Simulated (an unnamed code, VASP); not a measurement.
# VN (VN strained to the junction's net): VASP beside the unnamed code

Wanted: the spread between two codes on one cell, functional and k mesh. The cell is generated by rule, not measured, and may not be a known phase. The structure shown is the end of the unnamed-code relaxation below.

Method: plane waves, with VASP 6.6.1 beside it; PBE, in the unnamed code.

## (1) The starting structure

The structure is cubic, space group Fm-3m (No. 225). Conventional cell: a = 4.118 Å, b = 4.118 Å, c = 4.118 Å, α = 90.00°, β = 90.00°, γ = 90.00°. Nearest to N lie 6 V at 2.06 Å. Nearest to V lie 6 N at 2.06 Å. Farther neighbours and most contacts between anions are not listed. That group holds within 0.01 Å; judged at 0.001 Å it is I4/mmm (No. 139).

## (2) the unnamed code: relaxation, PBE

The unnamed code runs on its default PAW (the set named soft_2) files.

This run makes the geometry at which the two programs are then compared.

The input, input.yaml:

```yaml
crystal:
  lattice:
    - [2.913, 0.0, 0.0]
    - [0.0, 2.913, 0.0]
    - [0.0, 0.0, 4.120277125]
  atoms:
    - { symbol: "N", position: [0.0, 0.0, 0.0] }
    - { symbol: V, position: [0.5, 0.5, 0.0] }
    - { symbol: "N", position: [0.5, 0.5, 0.5] }
    - { symbol: V, position: [0.0, 0.0, 0.5] }
kpoints:
  mp_grid: { grid: [12, 12, 8] }
scf:
  occupations: { method: fermi_dirac, width: 0.1 }
  max_iter: 150
hamiltonian:
  xc: pbe
relax:
  f_tol: 0.01
  max_steps: 40
  cell: { fix: [a, b, angles] }
```

Launch:

```console
dft run input.yaml --threads 4 --pin off --max-ram 10240MiB --backend cpu --events-out ev --progress --plain --runs-dir out
```

Numbers of over 12 decimals in the logs are rounded to 6 here.

What it wrote:

```text
Engine: dft, aarch64-unknown-linux-gnu
Pseudopotentials: kind: paw
Pseudopotential: N, paw, valence charge 5, recommended cutoff 420 eV (normal), N.paw
Pseudopotential: V, paw, valence charge 13, recommended cutoff 420 eV (normal), V.paw
Functional definition: PBE
  parameter kappa = 0.804
  parameter beta = 0.066725
  exchange = pbe_x(kappa = kappa, mu = beta*pi^2/3)
  correlation = pbe_c(beta = beta)
Crystal: 4 atoms, lattice volume = 34.963 Å³
Basis set: ecut = 420 eV, 673 PW (Γ), exchange–correlation on 40×40×60 points (8 copies of the dense FFT grid, shifted against one another)
Bands: 22, of which v1, the nominal top of the filled ones, is band 18 counted from 1 (17 counted from 0)
Symmetry: 32 space group operations
Space group: I4/mmm (ITA 139), of the structure as read, at distance tolerance 3.3e-5 Å
k-points: 140 of 1152
Non-local potential: N, projectors of the file, l = 0: 2, l = 1: 2, l = 2: 1
Non-local potential: V, projectors of the file, l = 0: 3, l = 1: 2, l = 2: 3, l = 3: 1
PAW form: soft (Blöchl's): semilocal exchange-correlation on the pseudo side does not see the compensation charge
PAW one-centre angular grid: N, 110 points (default); XC on 64 Gauss nodes
PAW one-centre angular grid: V, 590 points (default); XC on 64 Gauss nodes
Initial density: superposition of atomic densities (neutral atoms: chi_scale 0, normalization atom), corrected by the library's trained network
Initial wavefunctions: pseudopotential atomic-orbital guess
Functional: x = pbe(κ = 0.804, μ = 0.219515), c = pbe(β = 0.066725)
SCF iter   1: F=—  HF=-6596.761553 eV  |F-HF|=—  |Δ(HF+E_count)|=         —  Δρ=3.34e-3  dr2=8.93e-4  ethr=1.77e-3  ⟨swp⟩=3.9  Hψ=23464  notcnv=0
automatic band count: the SCF goes on with 26 bands, as 22 were too few: the levels above may hold too much charge
preconditioner: auto → Kerker (q_TF=auto, 2.742 Å⁻¹)  [metal: Δε(μ)=0.021 eV  Ē_g=8.879 eV  σ=0.100 eV  W_gap=0.05  n_scr=14 (ndim 8)  ℏωp=28.1 eV  f_vac=0.000  D(μ)=3.32/eV (n_scr^D=36)]
SCF iter   2: F=—  HF=-6596.762270 eV  |F-HF|=—  |Δ(HF+E_count)|=   7.17e-4  Δρ=1.85e-3  dr2=2.64e-4  ethr=2.48e-6  ⟨swp⟩=2.2  Hψ=5995  notcnv=0
SCF iter   3: F=—  HF=-6596.762601 eV  |F-HF|=—  |Δ(HF+E_count)|=   3.31e-4  Δρ=1.67e-4  dr2=3.34e-6  ethr=7.32e-7  ⟨swp⟩=2.6  Hψ=5006  notcnv=0
SCF iter   4: F=—  HF=-6596.762582 eV  |F-HF|=—  |Δ(HF+E_count)|=   1.81e-5  Δρ=4.69e-5  dr2=3.96e-7  ethr=9.27e-9  ⟨swp⟩=2.1  Hψ=5829  notcnv=0
iter 5 did not close the SCF: its close was put off for the readings that it lacked (scf_convergence_deferred on its scf_iter line)
SCF iter   5: F=-6596.762583 eV  HF=-6596.762583 eV  |F-HF|=4.82e-9  |Δ(HF+E_count)|=   1.58e-7  Δρ=7.81e-6  dr2=1.11e-8  ethr=1.10e-9  ⟨swp⟩=2.1  Hψ=5112  notcnv=0
SCF iter   6: F=-6596.762583 eV  HF=-6596.762583 eV  |F-HF|=3.76e-10  |Δ(HF+E_count)|=   6.40e-9  Δρ=1.93e-6  dr2=7.20e-10  ethr=3.07e-11  ⟨swp⟩=1.9  Hψ=9734  notcnv=0
SCF 1 converged in 6 iterations: F = -6596.762583 eV  dr2 = 7.20e-10
  greatest PAW one-centre occupation: 1.000 electrons in one spin orbital (limit 2), on the V atom at site 3 (counted from 0), in its partial waves of l = 0
relax step   1: F+E_penalty+E_count = -6596.76258266 eV  Δ(F+E_penalty+E_count) = +0.000e0 eV  max|allowed force component| = 8.658e-29 eV/Å  Δτ_max = 0.0000 Å  P = -0.393 GPa  Ω = 34.963 Å³  fix = [a, b, alpha, beta, gamma]  reactions: a -0.172, b -0.172 GPa  (6 SCF iters, dr2 threshold 1.00e-7 eV, accepted)
[...]
relax step   2: F+E_penalty+E_count = -6596.76275037 eV  Δ(F+E_penalty+E_count) = -1.677e-4 eV  max|allowed force component| = 1.454e-29 eV/Å  Δτ_max = 0.0000 Å  P = -0.199 GPa  Ω = 34.941 Å³  energy of the carried Pulay correction = +8.089e-5 eV  fix = [a, b, alpha, beta, gamma]  reactions: a -0.069, b -0.069 GPa  (6 SCF iters, dr2 threshold 4.00e-7 eV, accepted)
[...]
relax step   3: F+E_penalty+E_count = -6596.76288524 eV  Δ(F+E_penalty+E_count) = -1.349e-4 eV  max|allowed force component| = 8.382e-29 eV/Å  Δτ_max = 0.0000 Å  P = +0.038 GPa  Ω = 34.915 Å³  energy of the carried Pulay correction = +1.789e-4 eV  fix = [a, b, alpha, beta, gamma]  reactions: a +0.055, b +0.055 GPa  (6 SCF iters, dr2 threshold 4.00e-7 eV, accepted)
[...]
relax step   4: F+E_penalty+E_count = -6596.76267713 eV  Δ(F+E_penalty+E_count) = +2.081e-4 eV  max|allowed force component| = 1.241e-28 eV/Å  Δτ_max = 0.0000 Å  P = +0.032 GPa  Ω = 34.915 Å³  fix = [a, b, alpha, beta, gamma]  reactions: a +0.051, b +0.051 GPa  stress off target by 6.28e-3 GPa on what of the cell is left free  SCF on the basis re-selected at this cell (its energy is not comparable with the rows above)  (9 SCF iters)
basis re-selected at this cell: Δ(F+E_penalty+E_count) = +2.081e-4 eV, ΔP = -0.006 GPa vs the last step (what re-selecting the basis moved, of the pressure what is left beyond the Pulay correction that the steps carried, after the strain that the cell walked since its last selection, with what the two solves' SCF thresholds leave and, on support functions, any second-order correction that the steps lacked; it is no m [...]
SCF converged after 9 iterations
Free energy (F): -6596.762677 eV
Harris-Foulkes:  -6596.762677 eV  (|F-HF|=0.00e0)
Internal energy: -6596.652686 eV  (E = F + TS)
E sigma→0 (E₀):  -6596.707682 eV
Entropy (-TS):   -0.109991 eV (-27.498 meV/atom)
Fermi energy:    18.520620 eV
--- Per-component energies (eV) ---
  E_band       = -204.469658
  E_kinetic    = 939.428074
  E_local      = -1908.062181  (includes V_loc(G=0)·N_el)
  E_nonlocal   = -2.965622
  E_hartree    = 842.884356
  E_xc         = -383.488579
  E_vxc        = -487.001955  (∫ρ·V_xc dr)
  E_paw        = -2478.807935  (= ΣΔE_a)
  E_vpaw       = -431.637372  (= ΣTr[D̂ρ^β])
  E_aug_tail   = 0.000687  (compensation charges beyond the density's cutoff)
  E_ewald      = -3605.641487
  E_smearing   = -0.109991  (= −TS)
  E_closure    = 0.000000  (closes the sum)
  Σ components = -6596.762677   (vs F -6596.762677, Δ=0.00e0)
--- Forces (eV/Å), atoms counted from 1 ---
  atom   1  N     -0.00000000     0.00000000     0.00000000
  atom   2  V      0.00000000     0.00000000     0.00000000
  atom   3  N      0.00000000     0.00000000     0.00000000
  atom   4  V      0.00000000     0.00000000     0.00000000
  max |Σ_I F_I| component: 2.61e-28 eV/Å
--- Stress (GPa, compression-positive) ---
        0.050724       0.000000       0.000000
        0.000000       0.050724       0.000000
        0.000000       0.000000      -0.006284
  P = ⅓ Tr σ = 0.0317 GPa (0.317 kbar)
--- Relaxed structure (3 steps of the walk, 3 accepted, 1 SCFs on fresh bases) ---
  F+E_penalty+E_count = -6596.76267713 eV   max|allowed force component| = 1.241e-28 eV/Å   (the final SCF, on the basis selected at the relaxed cell)
  cell:  # Å, volume = 34.9153 Å³
    - [2.913, 0, 0.0]
    - [0, 2.913, 0.0]
    - [0.0, 0.0, 4.114667]
  atoms:
    - { symbol: N, position: [0, 0, 0.0] }
    - { symbol: V, position: [0.500000, 0.500000, 0.0] }
    - { symbol: N, position: [0.500000, 0.500000, 0.500000] }
    - { symbol: V, position: [0, 0, 0.500000] }
```

Run time: 6 s. Hardware: 4 threads of Arm Neoverse V1, shared host; peak memory 0.42 GiB.

Reading the cycles: dr2 is the Hartree energy of the density residual (eV), the measure of convergence; HF is the Harris–Foulkes estimate of the energy, which meets the free energy F at convergence.

## (3) VASP: single point, PBE

The same cell, functional, mesh and smearing now go to VASP, with its own data sets.

Lines of VASP's logs that name or quote its potential files are left out.

The input, INCAR:

```
PREC = Accurate
ENCUT = 520
EDIFF = 1E-6
ISMEAR = -1
SIGMA = 0.1
LREAL = False
LASPH = True
NELM = 100
ALGO = Normal
ISIF = 2
LWAVE = False
LCHARG = False
GGA = PE
NBANDS = 26
```

The input, POSCAR:

```
VN
1.0
    2.9130000000      0.0000000000      0.0000000000
    0.0000000000      2.9130000000      0.0000000000
    0.0000000000      0.0000000000      4.1146674493
N V
2 2
Direct
    0.0000000000      0.0000000000      0.0000000000
    0.5000000000      0.5000000000      0.5000000000
    0.5000000000      0.5000000000      0.0000000000
    0.0000000000      0.0000000000      0.5000000000
```

The input, KPOINTS:

```
Automatic mesh
0
Gamma
  12 12 8
```

PAW data sets: N and V_sv (PBE family, release 64).

Launch:

```console
mpirun -np 1 vasp_std > vasp.out
```

What it wrote:

```text
[banner, memory and clock lines left out]
POSCAR found type information on POSCAR N V
 POSCAR found :  2 types and       4 ions
 LDA part: xc-table for (Slater+PW92), standard interpolation
 POSCAR, INCAR and KPOINTS ok, starting setup
 FFT: planning ... GRIDC
 FFT: planning ... GRID_SOFT
 FFT: planning ... GRID
 WAVECAR not read
 entering main loop
N       E                     dE             d eps       ncg     rms          rms(c)
DAV:   1     0.444094698116E+03    0.44409E+03   -0.21287E+04  7296   0.161E+03
DAV:   2    -0.166869988200E+02   -0.46078E+03   -0.44389E+03  7446   0.506E+02
DAV:   3    -0.485362026258E+02   -0.31849E+02   -0.31000E+02  8046   0.134E+02
DAV:   4    -0.493233442931E+02   -0.78714E+00   -0.78334E+00  8182   0.199E+01
DAV:   5    -0.493328124995E+02   -0.94682E-02   -0.94582E-02  8406   0.217E+00    0.417E+01
DAV:   6    -0.407759978673E+02    0.85568E+01   -0.63547E+01  8790   0.731E+01    0.137E+01
DAV:   7    -0.390112502975E+02    0.17647E+01   -0.19906E+01  7822   0.417E+01    0.150E+01
DAV:   8    -0.386674894077E+02    0.34376E+00   -0.17559E+00  7616   0.126E+01    0.299E+00
DAV:   9    -0.386706334584E+02   -0.31441E-02   -0.12246E-01  8408   0.284E+00    0.118E+00
DAV:  10    -0.386599678064E+02    0.10666E-01   -0.35500E-02  7468   0.212E+00    0.350E-01
DAV:  11    -0.386595761569E+02    0.39165E-03   -0.18576E-03  7528   0.358E-01    0.185E-01
DAV:  12    -0.386594106542E+02    0.16550E-03   -0.35715E-04  7604   0.201E-01    0.194E-02
DAV:  13    -0.386594108551E+02   -0.20094E-06   -0.30030E-05  7474   0.402E-02    0.105E-02
DAV:  14    -0.386594110236E+02   -0.16843E-06   -0.74492E-07  4204   0.676E-03
   1 F= -.38659411E+02 E0= -.38604306E+02  d E =-.110211E+00
```

Parts of OUTCAR (step 3):

```text
 ion  position               nearest neighbor table
   1  0.000  0.000  0.000-   4 2.06   4 2.06   3 2.06   3 2.06   3 2.06   3 2.06
   2  0.500  0.500  0.500-   3 2.06   3 2.06   4 2.06   4 2.06   4 2.06   4 2.06
   3  0.500  0.500  0.000-   2 2.06   2 2.06   1 2.06   1 2.06   1 2.06   1 2.06   4 2.91   4 2.91
                             4 2.91   4 2.91   4 2.91   4 2.91   4 2.91   4 2.91
   4  0.000  0.000  0.500-   1 2.06   1 2.06   2 2.06   2 2.06   2 2.06   2 2.06   3 2.91   3 2.91
                             3 2.91   3 2.91   3 2.91   3 2.91   3 2.91   3 2.91

   2 primitive cells build up your supercell.

   2 primitive cells build up your supercell.

----------------------------------------------------------------------------------------

  volume of cell :      17.4576

  direct lattice vectors                    reciprocal lattice vectors
    -1.456500000 -1.456500000 -2.057333725     0.000000000 -0.343288706 -0.243033006
     1.456500000  1.456500000 -2.057333725     0.343288706  0.000000000 -0.243033006
     1.456500000 -1.456500000  2.057333725     0.343288706 -0.343288706  0.000000000

 Following reciprocal coordinates:
            Coordinates               Weight
  0.000000  0.000000  0.000000      1.000000
  0.083333  0.000000  0.000000      4.000000
  0.166667  0.000000  0.000000      4.000000
  0.250000  0.000000  0.000000      4.000000
  0.333333  0.000000  0.000000      4.000000
  0.416667  0.000000  0.000000      4.000000
[...]
band No.  band energies     occupation
      1     -53.3555      2.00000
      2     -53.3334      2.00000
      3     -27.4078      2.00000
      4     -27.3750      2.00000
      5     -27.2880      2.00000
      6     -27.1929      2.00000
      7     -27.1699      2.00000
      8     -27.1302      2.00000
      9      -4.2023      2.00000
     10      -3.7169      2.00000
     11       4.7383      2.00000
     12       4.7736      2.00000
     13       6.1074      2.00000
     14       6.3551      2.00000
     15       6.9830      2.00000
     16       6.9983      2.00000
     17      10.5232      2.00000
     18      11.5942      1.96503
     19      12.6333      0.00344
     20      12.6594      0.00265
     21      13.1350      0.00002
     22      13.2783      0.00001
     23      13.6722      0.00000
     24      14.1564      0.00000
     25      15.8253      0.00000
     26      15.8386      0.00000

 k-point    18 :       0.5000    0.1667    0.0000
  band No.  band energies     occupation
      1     -53.3428      2.00000
      2     -53.3428      2.00000
      3     -27.4084      2.00000
      4     -27.4084      2.00000
      5     -27.2389      2.00000
      6     -27.2389      2.00000
      7     -27.1477      2.00000
      8     -27.1477      2.00000
      9      -3.8942      2.00000
     10      -3.8942      2.00000
     11       4.6261      2.00000
     12       4.6261      2.00000
     13       6.5011      2.00000
     14       6.5011      2.00000
     15       6.5684      2.00000
     16       6.5684      2.00000
     17      11.0492      1.99985
     18      11.0492      1.99985
     19      12.8333      0.00047
     20      12.8333      0.00047
     21      13.2421      0.00001
     22      13.2421      0.00001
     23      13.9230      0.00000
     24      13.9230      0.00000
     25      16.0331      0.00000
     26      16.0331      0.00000

 k-point    19 :       0.2500    0.2500    0.0000
  band No.  band energies     occupation
      1     -53.3737      2.00000
      2     -53.3243      2.00000
      3     -27.3508      2.00000
      4     -27.3496      2.00000
      5     -27.2815      2.00000
      6     -27.2308      2.00000
      7     -27.1386      2.00000
      8     -27.1369      2.00000
      9      -4.7459      2.00000
     10      -3.7328      2.00000
     11       5.2599      2.00000
     12       5.7678      2.00000
     13       5.7770      2.00000
     14       6.0290      2.00000
     15       8.2829      2.00000
     16       8.2829      2.00000
     17       9.2064      2.00000
     18      12.0101      0.93505
     19      12.1333      0.40756
     20      12.1339      0.40571
     21      12.9740      0.00011
     22      12.9763      0.00011
     23      13.2275      0.00001
     24      14.1731      0.00000
     25      14.8615      0.00000
     26      14.8853      0.00000

 k-point    20 :       0.3333    0.2500    0.0000
  band No.  band energies     occupation
      1     -53.3603      2.00000
      2     -53.3254      2.00000
      3     -27.3880      2.00000
      4     -27.3411      2.00000
      5     -27.3139      2.00000
      6     -27.2208      2.00000
      7     -27.1637      2.00000
      8     -27.1535      2.00000
      9      -4.4745      2.00000
     10      -3.7562      2.00000
     11       4.9385      2.00000
     12       5.4152      2.00000
     13       6.0201      2.00000
     14       6.2399      2.00000
     15       7.9044      2.00000
     16       8.0190      2.00000
     17       9.2896      2.00000
     18      11.5909      1.96613
     19      12.2503      0.14717
     20      12.5521      0.00774
     21      13.1801      0.00001
     22      13.2410      0.00001
     23      13.2575      0.00001
     24      14.1402      0.00000
     25      14.9905      0.00000
     26      15.1500      0.00000

 [... further k-points ...]

------------------------ aborting loop because EDIFF is reached ----------------------------------------

  FORCE on cell =-STRESS in cart. coord.  units (eV):
  Direction    XX          YY          ZZ          XY          YZ          ZX
  --------------------------------------------------------------------------------------
  augment   149.96315   149.96315   149.94130    -0.00000     0.00000     0.00000
  -------------------------------------------------------------------------------------
  Total        0.1816768      0.1816768      0.1708143      0.0000000      0.0000000     -0.0000000
  in kB        8.3367013      8.3367013      7.8382498      0.0000000      0.0000000     -0.0000000
  external PRESSURE =       8.1705508 kB  Pullay stress =       0.0000000 kB

 VOLUME and BASIS-vectors are now :
 -----------------------------------------------------------------------------
  energy-cutoff  :      520.00
  volume of cell :       34.92
      direct lattice vectors                 reciprocal lattice vectors
     2.913000000  0.000000000  0.000000000     0.343288706  0.000000000  0.000000000
     0.000000000  2.913000000  0.000000000     0.000000000  0.343288706  0.000000000
     0.000000000  0.000000000  4.114667449     0.000000000  0.000000000  0.243033006

 POSITION                                       TOTAL-FORCE (eV/Angst)
 -----------------------------------------------------------------------------------
      0.00000      0.00000      0.00000        -0.000000      0.000000      0.000000
      1.45650      1.45650      2.05733        -0.000000      0.000000      0.000000
      1.45650      1.45650      0.00000         0.000000     -0.000000     -0.000000
      0.00000      0.00000      2.05733        -0.000000      0.000000      0.000000
 -----------------------------------------------------------------------------------
    total drift:                                0.000000     -0.000000     -0.000000

  FREE ENERGIE OF THE ION-ELECTRON SYSTEM (eV)
  ---------------------------------------------------
  free  energy   TOTEN  =       -38.6594110236 eV

  energy  without entropy=      -38.5491999884  energy(sigma->0) =      -38.60430551

[... 4 further parts left out ...]
```

The run ends at a pressure of 0.82 GPa.

## (4) Side by side

Known differences besides the potentials themselves: the cutoff is 420 eV in the unnamed code and 520 eV in VASP; the unnamed code's pressure holds a Pulay correction, VASP's none. Total energies have different zeros and are not compared.

The two programs side by side:

```csv
quantity,unnamed code,VASP,difference
pressure (GPa),0.03,0.82,-0.79
```

## (5) Results

```yaml
difference_in_pressure_single_point_pbe: -0.79 GPa
```

In words: The difference in pressure is -0.79 GPa (single point, PBE), within the 1 GPa picked in this series as the mark of a large difference. 1 further pair of this series is not shown here. Such differences can come from data sets, numerical settings and the points named under the comparisons, not from the functional's error against experiment.

[Lines on the potential files, build, host, timing and source positions are cut from VASP's logs without a mark.]

[Logs are printed without paths, hosts, clocks, repeated set-up lines and the standing remarks that a program may print on its own settings, such as how far it seeks lower states.]

[Hosts, paths, dates, database ids (printed as entryN), source tags and the programs' standing remarks are cut or masked in the printed files.]

[VASP runs that did not converge can be left out without a line of their own.]
